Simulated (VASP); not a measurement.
**Te: cell size against the level of theory**

Which functional gives the lattice of Te as experiment finds it, and is a dearer one worth its cost? The levels: PBE, LDA, r2SCAN and PBE + D3(BJ). LASPH is on for some levels and off for others; the table marks which. The start is a cell from a database of measured crystal structures.

Method: PBE; plane waves and PAW (Te), in the first sound run; inputs show where later runs differ, in VASP 6.6.1.

## Step 1: Starting point

Before any relaxation, the start is as follows. It takes space group P3_121 (No. 152, trigonal). The conventional cell has a = 4.458 Å, b = 4.458 Å, c = 5.925 Å, α = 90.00°, β = 90.00°, γ = 120.00°. Nearest to Te lie 2 Te at 2.79 Å.

Structure file:

```xyz
3
Lattice="4.4580 0.0000 0.0000 -2.2290 3.8607 0.0000 0.0000 0.0000 5.9250" Properties=species:S:1:pos:R:3 pbc="T T T"
Te    3.3212    0.0000    1.9750
Te   -1.6606    2.8763    3.9500
Te    0.5684    0.9845    0.0000
```

## Step 2: Relaxation with PBE

Properties are meant for the cell that this level of theory prefers, so cell and atoms are relaxed first (ISIF = 3) until forces and stress are small; EDIFFG sets the threshold. PBE, the usual starting point, adds the gradient of the density.

Contents of INCAR:

```
SYSTEM = Te
PREC = Accurate
ENCUT = 520
EDIFF = 1E-06
NELM = 100
ISMEAR = -1
SIGMA = 0.05
LREAL = .FALSE.
ALGO = Normal
GGA = PE
NBANDS = 15
LORBIT = 11
LWAVE = .FALSE.
LCHARG = .FALSE.
KPAR = 2
IBRION = 2
NSW = 60
ISIF = 3
EDIFFG = -0.01
```

Contents of POSCAR:

```
Te
1.0
    4.4580000000      0.0000000000      0.0000000000
   -2.2290000000      3.8607412501      0.0000000000
    0.0000000000      0.0000000000      5.9250000000
Te
3
Direct
    0.7450000000      0.0000000000      0.3333333333
    0.0000000000      0.7450000000      0.6666666667
    0.2550000000      0.2550000000      0.0000000000
```

Contents of KPOINTS:

```
Automatic mesh
0
Gamma
6 6 4
0 0 0
```

Potentials, in the order of the species: Te (PBE family, release 64).

Command:

```console
mpirun -np 2 vasp_std
```

What it wrote:

```text
[banner, memory and clock lines left out]
running    2 mpi-ranks, on    1 nodes
 distrk:  each k-point on    1 cores,    2 groups
 distr:  one band on    1 cores,    1 groups

 POSCAR found type information on POSCAR Te
 POSCAR found :  1 types and       3 ions
 LDA part: xc-table for (Slater+PW92), standard interpolation
 POSCAR, INCAR and KPOINTS ok, starting setup
 FFT: planning ... GRIDC
 FFT: planning ... GRID_SOFT
 FFT: planning ... GRID
 WAVECAR not read
 entering main loop
       N       E                     dE             d eps       ncg     rms          rms(c)
DAV:   1     0.755009409606E+02    0.75501E+02   -0.64835E+03   720   0.953E+02
DAV:   2    -0.422284441517E+01   -0.79724E+02   -0.76022E+02   961   0.141E+02
DAV:   3    -0.927897762423E+01   -0.50561E+01   -0.50298E+01   874   0.402E+01
DAV:   4    -0.936934994766E+01   -0.90372E-01   -0.90358E-01  1055   0.632E+00
DAV:   5    -0.937099309355E+01   -0.16431E-02   -0.16431E-02   923   0.757E-01    0.127E+01
DAV:   6    -0.934506653181E+01    0.25927E-01   -0.22932E-02   909   0.942E-01    0.810E+00
DAV:   7    -0.934014769601E+01    0.49188E-02   -0.48791E-02   846   0.138E+00    0.372E-01
DAV:   8    -0.933904485436E+01    0.11028E-02   -0.94139E-03   790   0.564E-01    0.201E-01
DAV:   9    -0.933908747870E+01   -0.42624E-04   -0.29587E-04  1054   0.114E-01    0.133E-01
DAV:  10    -0.933914067513E+01   -0.53196E-04   -0.53031E-05   860   0.482E-02    0.186E-02
DAV:  11    -0.933913553696E+01    0.51382E-05   -0.22280E-05   902   0.302E-02    0.228E-02
DAV:  12    -0.933913573038E+01   -0.19343E-06   -0.28930E-06   922   0.993E-03
   1 F= -.93391357E+01 E0= -.93381207E+01  d E =-.933914E+01
 curvature:   0.00 expect dE= 0.000E+00 dE for cont linesearch  0.000E+00
 trial: gam= 0.00000 g(F)=  0.582E-01 g(S)=  0.206E+00 ort = 0.000E+00 (trialstep = 0.100E+01)
 search vector abs. value=  0.264E+00
 bond charge predicted
       N       E                     dE             d eps       ncg     rms          rms(c)
DAV:   1    -0.970380802511E+01   -0.36467E+00   -0.90665E+00   720   0.136E+01    0.386E+00
DAV:   2    -0.948768873724E+01    0.21612E+00   -0.38275E-01   832   0.347E+00    0.209E+00
DAV:   3    -0.940543370577E+01    0.82255E-01   -0.72089E-02   895   0.129E+00    0.747E-01
DAV:   4    -0.937395080076E+01    0.31483E-01   -0.63211E-02   804   0.107E+00    0.144E+00
DAV:   5    -0.937372413131E+01    0.22667E-03   -0.24620E-03   944   0.286E-01    0.624E-01
DAV:   6    -0.937376064067E+01   -0.36509E-04   -0.14434E-04   980   0.687E-02    0.845E-02
DAV:   7    -0.937376592983E+01   -0.52892E-05   -0.63829E-06   944   0.154E-02    0.641E-02
DAV:   8    -0.937376953006E+01   -0.36002E-05   -0.10517E-06   717   0.657E-03    0.240E-02
DAV:   9    -0.937377155903E+01   -0.20290E-05   -0.98347E-07   670   0.602E-03    0.788E-03
DAV:  10    -0.937377141341E+01    0.14562E-06   -0.76283E-08   479   0.183E-03
   2 F= -.93737714E+01 E0= -.93726697E+01  d E =-.346357E-01
[... from here on, the cycles between the ionic steps are left out ...]
   3 F= -.94106525E+01 E0= -.94095897E+01  d E =-.715168E-01
   4 F= -.94106428E+01 E0= -.94095810E+01  d E =-.715071E-01
   5 F= -.94143559E+01 E0= -.94134272E+01  d E =-.371305E-02
   6 F= -.94204134E+01 E0= -.94198436E+01  d E =-.977055E-02
   7 F= -.94207682E+01 E0= -.94202816E+01  d E =-.101254E-01
   8 F= -.94210425E+01 E0= -.94205128E+01  d E =-.274268E-03
   9 F= -.94210569E+01 E0= -.94205348E+01  d E =-.288668E-03
  10 F= -.94213282E+01 E0= -.94207769E+01  d E =-.271357E-03
  11 F= -.94218519E+01 E0= -.94212053E+01  d E =-.795041E-03
  12 F= -.94215292E+01 E0= -.94206732E+01  d E =-.472311E-03
  13 F= -.94219546E+01 E0= -.94212410E+01  d E =-.897704E-03
  14 F= -.94219659E+01 E0= -.94212662E+01  d E =-.113281E-04
 trial-energy change:   -0.000011  1 .order   -0.000007   -0.000075    0.000061
 step:   0.6889(harm=  0.6359)  dis= 0.00063  next Energy=    -9.421978 (dE=-0.233E-04)
 bond charge predicted
       N       E                     dE             d eps       ncg     rms          rms(c)
DAV:   1    -0.942198598413E+01   -0.20183E-04   -0.57516E-04   741   0.120E-01    0.280E-02
DAV:   2    -0.942198247097E+01    0.35132E-05   -0.27814E-05   846   0.282E-02    0.140E-02
DAV:   3    -0.942197969978E+01    0.27712E-05   -0.16155E-06   700   0.695E-03    0.654E-03
DAV:   4    -0.942197754506E+01    0.21547E-05   -0.25337E-06   533   0.726E-03    0.572E-03
DAV:   5    -0.942197752323E+01    0.21839E-07   -0.14301E-07   360   0.240E-03
  15 F= -.94219775E+01 E0= -.94212722E+01  d E =-.229480E-04
 curvature:  -0.46 expect dE=-0.835E-06 dE for cont linesearch -0.191E-06
 trial: gam= 0.00000 g(F)=  0.882E-07 g(S)=  0.173E-05 ort =-0.628E-05 (trialstep = 0.106E+01)
 search vector abs. value=  0.182E-05
 reached required accuracy - stopping structural energy minimisation
```

Wall time 7 min (2 MPI ranks of AMD EPYC 7R43, shared host); peak memory 0.42 GiB; 12 min of CPU time.

The logs omit lines about the potential files and the build; timing stands in the text.

From OUTCAR (step 2):

```text
ion  position               nearest neighbor table
   1  0.745  0.000  0.333-   3 2.79   2 2.79   3 3.53   3 3.53   2 3.53   2 3.53
   2  0.000  0.745  0.667-   3 2.79   1 2.79   3 3.53   3 3.53   1 3.53   1 3.53
   3  0.255  0.255  0.000-   1 2.79   2 2.79   1 3.53   2 3.53   2 3.53   1 3.53

  LATTYP: Found a hexagonal cell.
 ALAT       =     4.4580000000
 C/A-ratio  =     1.3290713324

 Subroutine GETGRP returns: Found  6 space group operations
 (whereof  2 operations were pure point group operations)

The static configuration has the point symmetry C_2 .
 The point group associated with its full space group is D_3 .

 Found     24 irreducible k-points:

   k-points           NKPTS =     24   k-points in BZ     NKDIM =     24   number of bands    NBANDS=     15

   dimension x,y,z NGX =    36 NGY =   36 NGZ =   48
   dimension x,y,z NGXF=    72 NGYF=   72 NGZF=   96

   ENCUT  =  520.0 eV  38.22 Ry    6.18 a.u.   8.29  8.29 11.02*2*pi/ulx,y,z

   NELECT =      18.0000    total number of electrons

 k-points in reciprocal lattice and weights: Automatic mesh
   0.00000000  0.00000000  0.00000000       0.007
   0.16666667  0.00000000  0.00000000       0.042
   0.33333333  0.00000000  0.00000000       0.042
   0.50000000 -0.00000000  0.00000000       0.021
   0.16666667  0.16666667  0.00000000       0.042
   0.33333333  0.16666667  0.00000000       0.083
   0.33333333  0.33333333  0.00000000       0.014
   0.00000000  0.00000000  0.25000000       0.014
   0.16666667  0.00000000  0.25000000       0.042
[...]
0.33333333  0.16666667  0.50000000       0.083
   0.33333333  0.33333333  0.50000000       0.014

 average (electrostatic) potential at core
       1 -89.3924       2 -89.3924       3 -89.3924

 E-fermi :   5.6455

 k-point     1 :       0.0000    0.0000    0.0000
  band No.  band energies     occupation
    ...
      5       2.8070      2.00000
      6       2.8070      2.00000
      7       3.9118      2.00000
      8       3.9118      2.00000
      9       4.7250      2.00000
     10       6.5136      0.00000
     11       6.5136      0.00000
     12       7.0659      0.00000
     13      10.5695      0.00000
     14      10.5695      0.00000
    ...

 k-point     2 :       0.1667    0.0000    0.0000
  band No.  band energies     occupation
    ...
      5       2.1531      2.00000
      6       2.5005      2.00000
      7       4.3079      2.00000
      8       4.6339      2.00000
      9       4.8020      2.00000
     10       6.3083      0.00000
     11       6.4243      0.00000
     12       6.9355      0.00000
     13       9.9818      0.00000
     14      10.5649      0.00000
    ...

 k-point     3 :       0.3333    0.0000    0.0000
  band No.  band energies     occupation
    ...
      5       1.4873      2.00000
      6       2.0535      2.00000
      7       3.2818      2.00000
      8       4.5965      2.00000
      9       4.7508      2.00000
     10       6.3690      0.00000
     11       6.5177      0.00000
     12       8.1667      0.00000
     13       8.9836      0.00000
     14      11.4465      0.00000
    ...

  Total        0.0002125      0.0002125      0.0103635     -0.0000000     -0.0000000      0.0000000
  in kB        0.0032320      0.0032320      0.1576229     -0.0000000     -0.0000000      0.0000000
  external PRESSURE =       0.0546956 kB  Pullay stress =       0.0000000 kB

  energy-cutoff  :      520.00
  volume of cell :      105.34
      direct lattice vectors                 reciprocal lattice vectors
     4.520191183  0.000000000 -0.000000000     0.221229581  0.127726958 -0.000000000
    -2.260095592  3.914600395 -0.000000000    -0.000000000  0.255453916 -0.000000000
     0.000000000  0.000000000  5.953268684     0.000000000  0.000000000  0.167974948

 POSITION                                       TOTAL-FORCE (eV/Angst)
 -----------------------------------------------------------------------------------
      3.30662      0.00000      1.98442         0.000781      0.000000     -0.000000
      2.86688      2.86362      3.96885        -0.000390      0.000676     -0.000000
      0.60678      1.05098     -0.00000        -0.000390     -0.000676      0.000000
 -----------------------------------------------------------------------------------
    total drift:                               -0.000000      0.000000     -0.000000

  FREE ENERGIE OF THE ION-ELECTRON SYSTEM (eV)
  ---------------------------------------------------
  free  energy   TOTEN  =        -9.4219775232 eV

  energy  without entropy=       -9.4205669442  energy(sigma->0) =       -9.42127223

 reached required accuracy - stopping structural energy minimisation

 total charge
# of ion       s       p       d       tot
------------------------------------------
    1        1.433   1.806   0.039   3.278
    2        1.433   1.806   0.039   3.278
    3        1.433   1.806   0.039   3.278
--------------------------------------------------
tot          4.298   5.417   0.118   9.833

[... 3 further parts left out ...]
```

The gap is read on the k-mesh alone, so it is an upper bound where the band edges lie off the mesh. The run keeps the 6 symmetry operations of its start, so it cannot find a distortion of lower symmetry.

Relaxation path:

| step | energy less that of the first step (eV) | largest force (eV/Å) | pressure (GPa) | volume (Å³) |
| --- | --- | --- | --- | --- |
| 1 | 0.0000 | 0.6341 | 3.20 | 101.98 |
| 2 | -0.0346 | 0.1690 | -2.09 | 112.31 |
| 3 | -0.0715 | 0.1257 | -0.15 | 107.74 |
| 4 | -0.0715 | 0.1343 | -0.09 | 107.62 |
| 5 | -0.0752 | 0.1136 | -0.06 | 107.39 |
| 6 | -0.0813 | 0.0536 | 0.02 | 106.67 |
| 7 | -0.0816 | 0.0350 | 0.05 | 106.44 |
| 8 | -0.0819 | 0.0007 | -0.17 | 106.66 |
| 9 | -0.0819 | 0.0061 | -0.15 | 106.62 |
| 10 | -0.0822 | 0.0033 | -0.12 | 106.42 |
| 11 | -0.0827 | 0.0042 | -0.08 | 105.82 |
| 12 | -0.0824 | 0.0180 | 0.02 | 104.62 |
| 13 | -0.0828 | 0.0084 | -0.05 | 105.42 |
| 14 | -0.0828 | 0.0045 | 0.04 | 105.29 |
| 15 | -0.0828 | 0.0008 | 0.01 | 105.34 |

| conventional cell, symmetrised | before | after | change |
| --- | --- | --- | --- |
| a (Å) | 4.458 | 4.520 | +1.4 % |
| b (Å) | 4.458 | 4.520 | +1.4 % |
| c (Å) | 5.925 | 5.953 | +0.5 % |
| volume (Å³/atom) | 33.99 | 35.11 | +3.3 % |

The atoms that moved most (Å, as changes of fractional coordinates times the final cell):

| atom | dx | dy | dz | length |
| --- | --- | --- | --- | --- |
| Te1 | -0.061 | 0.000 | 0.000 | 0.061 |
| Te2 | 0.030 | -0.053 | 0.000 | 0.061 |
| Te3 | 0.030 | 0.053 | 0.000 | 0.061 |

The relaxed structure:

```cif
data_structure
_symmetry_space_group_name_H-M 'P 1'
_symmetry_Int_Tables_number 1
_cell_length_a 4.5202
_cell_length_b 4.5202
_cell_length_c 5.9533
_cell_angle_alpha 90.000
_cell_angle_beta 90.000
_cell_angle_gamma 120.000
_cell_volume 105.34
loop_
_atom_site_label
_atom_site_type_symbol
_atom_site_fract_x
_atom_site_fract_y
_atom_site_fract_z
_atom_site_occupancy
Te1 Te 0.73152 0.00000 0.33333 1
Te2 Te 0.00000 0.73152 0.66667 1
Te3 Te 0.26848 0.26848 0.00000 1
```

Numbers from this step:

| Quantity | Value |
| --- | --- |
| electrons | 18 |
| bands | 15 |
| irreducible k-points | 24 |
| symmetry operations | 6 |
| free energy (TOTEN) | -9.422 eV |
| energy at zero smearing | -9.421 eV |
| Fermi energy | 5.646 eV |
| pressure | 0.005470 GPa |
| metallic | no |
| valence top at k | 0.3333, 0.3333, 0.5 |
| conduction bottom at k | 0.3333, 0.3333, 0.5 |
| least direct gap at k | 0.3333, 0.3333, 0.5 |
| SCF cycles over all ionic steps | 94 |
| gap on the k-mesh | 0.2110 eV |
| least direct gap on the k-mesh | 0.2110 eV |

It ends with a largest force of 0.001 eV/Å and a pressure of 0.01 GPa. The volume lies +3.3 % from that of the database's start. The conventional cell has a = 4.520 and c = 5.953 Å.

(Continued in part 2 of 3.)

[Lines on the potential files, build, host, timing and source positions are cut from VASP's logs without a mark.]

[Logs are printed without paths, hosts, clocks, repeated set-up lines and the standing remarks that a program may print on its own settings, such as how far it seeks lower states.]

[Hosts, paths, dates, database ids (printed as entryN), source tags and the programs' standing remarks are cut or masked in the printed files.]

[A measured line is paired with the nearest computed mode of its activity, which favours agreement.]

[In band tables of VASP the shares of atoms and orbitals are scaled to a sum of 1 inside the atoms' spheres.]
